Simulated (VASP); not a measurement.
Output of a VASP run:

### OUTCAR
```
 ion  position               nearest neighbor table
   1  0.000  0.000  0.000-   3 2.78   4 2.78   5 2.81   6 2.81   5 2.81   6 2.81
   2  0.500  0.500  0.500-   5 2.78   6 2.78   3 2.81   4 2.81   3 2.81   4 2.81
   3  0.279  0.279  0.000-   1 2.78   2 2.81   2 2.81
   4  0.721  0.721  0.000-   1 2.78   2 2.81   2 2.81
   5  0.221  0.779  0.500-   2 2.78   1 2.81   1 2.81
   6  0.779  0.221  0.500-   2 2.78   1 2.81   1 2.81
  LATTYP: Found a simple tetragonal cell.
 ALAT       =     7.0361900000
 C/A-ratio  =     0.4977480710
 Subroutine PRICEL returns:
 Original cell was already a primitive cell.
 Subroutine GETGRP returns: Found 16 space group operations
The static configuration has the point symmetry D_2h.
 The point group associated with its full space group is D_4h.
The dynamic configuration has the point symmetry D_2h.
The overall configuration has the point symmetry D_2h.
 Subroutine INISYM returns: Found 16 space group operations
 Subroutine IBZKPT returns following result:
 Found     30 irreducible k-points:

 Following reciprocal coordinates:
            Coordinates               Weight
  0.000000  0.000000  0.000000      1.000000
  0.250000  0.000000  0.000000      4.000000
  0.500000  0.000000  0.000000      2.000000
  0.250000  0.250000  0.000000      4.000000
  0.500000  0.250000  0.000000      4.000000
  0.500000  0.500000  0.000000      1.000000
  0.000000  0.000000  0.125000      2.000000
  0.250000  0.000000  0.125000      8.000000
  0.500000  0.000000  0.125000      4.000000
  0.250000  0.250000  0.125000      8.000000
  0.500000  0.250000  0.125000      8.000000
  0.500000  0.500000  0.125000      2.000000
  0.000000  0.000000  0.250000      2.000000
  0.250000  0.000000  0.250000      8.000000
  0.500000  0.000000  0.250000      4.000000
  0.250000  0.250000  0.250000      8.000000
  0.500000  0.250000  0.250000      8.000000
  0.500000  0.500000  0.250000      2.000000
  0.000000  0.000000  0.375000      2.000000
  0.250000  0.000000  0.375000      8.000000
  0.500000  0.000000  0.375000      4.000000
  0.250000  0.250000  0.375000      8.000000
  0.500000  0.250000  0.375000      8.000000
  0.500000  0.500000  0.375000      2.000000
  0.000000  0.000000  0.500000      1.000000
  0.250000  0.000000  0.500000      4.000000
  0.500000  0.000000  0.500000      2.000000
  0.250000  0.250000  0.500000      4.000000
  0.500000  0.250000  0.500000      4.000000
  0.500000  0.500000  0.500000      1.000000
   k-points           NKPTS =     30   k-points in BZ     NKDIM =     30   number of bands    NBANDS=     41
   number of dos      NEDOS =    301   number of ions     NIONS =      6
   total plane-waves  NPLWV =  32000
   dimension x,y,z NGX =    40 NGY =   40 NGZ =   20
   dimension x,y,z NGXF=    80 NGYF=   80 NGZF=   40
   ions per type =               2   4
   PREC   = accura    normal or accurate (medium, high low for compatibility)
   ISTART =      0    job   : 0-new  1-cont  2-samecut
   ICHARG =      2    charge: 1-file 2-atom 10-const
   ISPIN  =      2    spin polarized calculation?
   LNONCOLLINEAR =      F non collinear calculations
   LSORBIT =      F    spin-orbit coupling
   INIWAV =      1    electr: 0-lowe 1-rand  2-diag
   ENCUT  =  300.0 eV  22.05 Ry    4.70 a.u.   9.94  9.94  4.95*2*pi/ulx,y,z
   NELM   =    100;   NELMIN=  2; NELMDL= -5     # of ELM steps
   EDIFF  = 0.1E-05   stopping-criterion for ELM
   LREAL  =      F    real-space projection
   NLSPLINE    = F    spline interpolate recip. space projectors
   LMAXMIX     =    6 max onsite mixed and CHGCAR
   VOSKOWN=      0    Vosko Wilk Nusair interpolation
   EDIFFG = 0.1E-04   stopping-criterion for IOM
   NSW    =      0    number of steps for IOM
   NBLOCK =      1;   KBLOCK =      1    inner block; outer block
   IBRION =     -1    ionic relax: 0-MD 1-quasi-New 2-CG
   NFREE  =      0    steps in history (QN), initial steepest desc. (CG)
   ISIF   =      2    stress and relaxation
   ISYM   =      2    0-nonsym 1-usesym 2-fastsym
...
```

File OSZICAR:
```
       N       E                     dE             d eps       ncg     rms          rms(c)
DAV:   1     0.551559217036E+03    0.55156E+03   -0.16905E+04  5352   0.185E+03
DAV:   2     0.106062286717E+03   -0.44550E+03   -0.39245E+03  6273   0.348E+02
DAV:   3    -0.211595220444E+02   -0.12722E+03   -0.12203E+03  6334   0.167E+02
DAV:   4    -0.356662459392E+02   -0.14507E+02   -0.14365E+02  7775   0.554E+01
DAV:   5    -0.369208991436E+02   -0.12547E+01   -0.12024E+01  8432   0.167E+01    0.477E+01
DAV:   6    -0.429168698913E+02   -0.59960E+01   -0.45241E+00  6887   0.146E+01    0.268E+01
DAV:   7    -0.409641445322E+02    0.19527E+01   -0.80099E+00  7675   0.195E+01    0.173E+01
DAV:   8    -0.410092780957E+02   -0.45134E-01   -0.72964E+00  7219   0.251E+01    0.155E+01
DAV:   9    -0.407840671485E+02    0.22521E+00   -0.74198E-01  8099   0.777E+00    0.932E+00
DAV:  10    -0.405849611922E+02    0.19911E+00   -0.41441E-01  7744   0.562E+00    0.525E+00
DAV:  11    -0.405681007499E+02    0.16860E-01   -0.11758E-01  9127   0.217E+00    0.402E+00
DAV:  12    -0.405689283004E+02   -0.82755E-03   -0.21022E-02  9098   0.685E-01    0.310E+00
DAV:  13    -0.405699241206E+02   -0.99582E-03   -0.42910E-03  8860   0.401E-01    0.260E+00
DAV:  14    -0.405728992376E+02   -0.29751E-02   -0.13472E-02  7747   0.879E-01    0.104E+00
DAV:  15    -0.405734467032E+02   -0.54747E-03   -0.48826E-03  8908   0.586E-01    0.439E-01
DAV:  16    -0.405738981685E+02   -0.45147E-03   -0.81770E-04  8275   0.214E-01    0.374E-01
DAV:  17    -0.405738856199E+02    0.12549E-04   -0.63598E-04  8671   0.260E-01    0.283E-01
DAV:  18    -0.405740087425E+02   -0.12312E-03   -0.34241E-04  8245   0.124E-01    0.156E-01
DAV:  19    -0.405740241713E+02   -0.15429E-04   -0.99234E-05  9353   0.881E-02    0.880E-02
DAV:  20    -0.405740393535E+02   -0.15182E-04   -0.31049E-05  8761   0.298E-02    0.729E-02
DAV:  21    -0.405740396838E+02   -0.33034E-06   -0.27217E-06  5060   0.177E-02
   1 F= -.40574040E+02 E0= -.40169209E+02  d E =-.809661E+00  mag=    11.9965
```

**OUTCAR**
```
------------------------ aborting loop because EDIFF is reached ----------------------------------------
  FORCE on cell =-STRESS in cart. coord.  units (eV):
  Direction    XX          YY          ZZ          XY          YZ          ZX
  --------------------------------------------------------------------------------------
  Total       -1.3257217     -1.3257217      4.3771755     -0.0000000      0.0000000      0.0000000
  in kB      -12.2501296    -12.2501296     40.4466242     -0.0000000      0.0000000      0.0000000
  external PRESSURE =       5.3154550 kB  Pullay stress =       0.0000000 kB
  volume of cell :      173.39
      direct lattice vectors                 reciprocal lattice vectors
     7.036190000  0.000000000  0.000000000     0.142122370  0.000000000  0.000000000
     0.000000000  7.036190000  0.000000000     0.000000000  0.142122370  0.000000000
     0.000000000  0.000000000  3.502250000     0.000000000  0.000000000  0.285530730
 POSITION                                       TOTAL-FORCE (eV/Angst)
 -----------------------------------------------------------------------------------
      0.00000      0.00000      0.00000         0.000000      0.000000      0.000000
      3.51810      3.51810      1.75113         0.000000      0.000000      0.000000
      1.96443      1.96443      0.00000         0.159581      0.159581      0.000000
      5.07176      5.07176      0.00000        -0.159581     -0.159581     -0.000000
      1.55366      5.48253      1.75113        -0.159581      0.159581      0.000000
      5.48253      1.55366      1.75113         0.159581     -0.159581     -0.000000
 -----------------------------------------------------------------------------------
    total drift:                                0.000000      0.000000     -0.000000
  FREE ENERGIE OF THE ION-ELECTRON SYSTEM (eV)
  ---------------------------------------------------
  free  energy   TOTEN  =       -40.5740396838 eV

  energy  without entropy=      -39.7643788225  energy(sigma->0) =      -40.16920925

 total charge

# of ion       s       p       d       f       tot
--------------------------------------------------
    1        2.020   5.646   0.362   5.615  13.642
    2        2.020   5.646   0.362   5.615  13.642
    3        1.582   3.553   0.000   0.000   5.135
    4        1.582   3.553   0.000   0.000   5.135
    5        1.582   3.553   0.000   0.000   5.135
    6        1.582   3.553   0.000   0.000   5.135
--------------------------------------------------
tot         10.370  25.503   0.723  11.229  47.827

 magnetization (x)

# of ion       s       p       d       f       tot
--------------------------------------------------
    1       -0.011  -0.075   0.128   5.563   5.605
    2       -0.011  -0.075   0.128   5.563   5.605
    3       -0.002  -0.027   0.000   0.000  -0.028
    4       -0.002  -0.027   0.000   0.000  -0.028
    5       -0.002  -0.027   0.000   0.000  -0.028
    6       -0.002  -0.027   0.000   0.000  -0.028
--------------------------------------------------
tot         -0.028  -0.257   0.256  11.126  11.097
```
(Selected blocks of OUTCAR.)

POSCAR:
```
SmCl2
1
    7.0361900000     0.0000000000     0.0000000000
    0.0000000000     7.0361900000     0.0000000000
    0.0000000000     0.0000000000     3.5022500000
Sm Cl
2 4
Direct
  0.0000000000   0.0000000000   0.0000000000
  0.5000000000   0.5000000000   0.5000000000
  0.2791900000   0.2791900000   0.0000000000
  0.7208100000   0.7208100000   0.0000000000
  0.2208100000   0.7791900000   0.5000000000
  0.7791900000   0.2208100000   0.5000000000
```

Question: Reconstruct the remaining input files.

Answer: One answer among several that fit: the input of the run itself, PBEsol GGA, plane waves, VASP's PBE PAW potentials (set 64).

**INCAR**
```
SYSTEM = SmCl2
PREC = Accurate; ENCUT = 300; LREAL = F
LASPH = T
EDIFF = 1E-6; NELM = 100; ALGO = Normal
LMAXMIX = 6
ISMEAR = -1; SIGMA = 0.136
GGA = PS
ISPIN = 2
ISIF = 2
LWAVE = F; LCHARG = F; LORBIT = 11
```

File KPOINTS:
```
Automatic
0
G
  4 4 8
0 0 0
```

POTCAR, in this order: Sm Cl (PBE.64 set). Program: vasp_std. The INCAR's line for the spin-polarised start is left out here.

At this cut-off the stress carries a Pulay error, which pulls relaxed volumes low.  The run has a spin-polarised start. Other spin orders were not tried in this run. No Hubbard U is set on the open 4f shell of Sm, and the run ends metallic, with partly filled 4f bands at the Fermi level and a large smearing term (0.81 eV per cell). That is a failing of plain PBEsol for localised 4f electrons, not a property of SmCl2.

The structure is a rutile-type cell from a computed database's SmCl2 entry, not the PbCl2-type structure that SmCl2 is known to take. The cell was not relaxed at this level. The run is one of a series of settings (KPOINTS 4×4×8 Γ-centred mesh against the base run), some of them coarse on purpose.
